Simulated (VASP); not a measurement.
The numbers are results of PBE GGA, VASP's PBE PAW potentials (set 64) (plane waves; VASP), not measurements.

A VASP calculation is set up with these files.

POSCAR:
```
MnAs
11.3989520
  0.1588287239  -0.2853964996   0.0000000000
  0.1588287239   0.2853964996   0.0000000000
  0.0000000000   0.0000000000   0.5000000000
Mn As
2 2
Cartesian
  0.0000000000   0.0000000000   0.2500000000
  0.0000000000   0.0000000000   0.0000000000
  0.1588287239   0.0951323568   0.1250000000
  0.1670608167  -0.0951323568   0.3750000000
```

INCAR:
```
# general
SYSTEM  = MnAs
PREC    = Accurate
ENCUT   = 400   # plane-wave cut-off (eV)
LREAL   = F   # projection in real space or not
LASPH   = T   # aspherical one-centre terms

# electronic loop
EDIFF   = 1E-6   # SCF stop (eV)
NELM    = 100   # most electronic steps
ALGO    = Normal   # blocked Davidson
LMAXMIX = 4   # l cut-off of mixed one-centre charges

# smearing
ISMEAR  = 1
SIGMA   = 0.1   # width (eV)

# functional
GGA     = PE   # PBE

# spin
ISPIN   = 2
MAGMOM  = 2*3.6 2*0.0

# ions
ISIF    = 2

# output
LWAVE   = F
LCHARG  = F
LORBIT  = 10
```

### KPOINTS
```
Automatic mesh
0
Gamma
2 2 1
0 0 0
```

POTCAR, in this order: Mn_pv As (PBE.64 set). Program: vasp_std.

Q: What will the output report for the number of irreducible k-points (NKPTS), number of bands (NBANDS), largest plane-wave count, number of space-group operations, FFT grid (NGX, NGY, NGZ)?

A: 
```json
{
  "number of irreducible k-points (NKPTS)": "4",
  "number of bands (NBANDS)": "26",
  "largest_plane_wave_count": "1226",
  "number_of_space_group_operations": "2",
  "FFT grid (NGX, NGY, NGZ)": "24 × 24 × 40"
}
```

The compound is MnAs in the NiAs type structure. The cell was not relaxed at this level, atoms are displaced from their ideal sites. The k-mesh is coarse (spacing up to 1.10 per Å, 2π included), so the numbers may not be converged in it. The run is one of a series of settings (KPOINTS 2×2×1 Γ-centred mesh against the base run), some of them coarse on purpose.
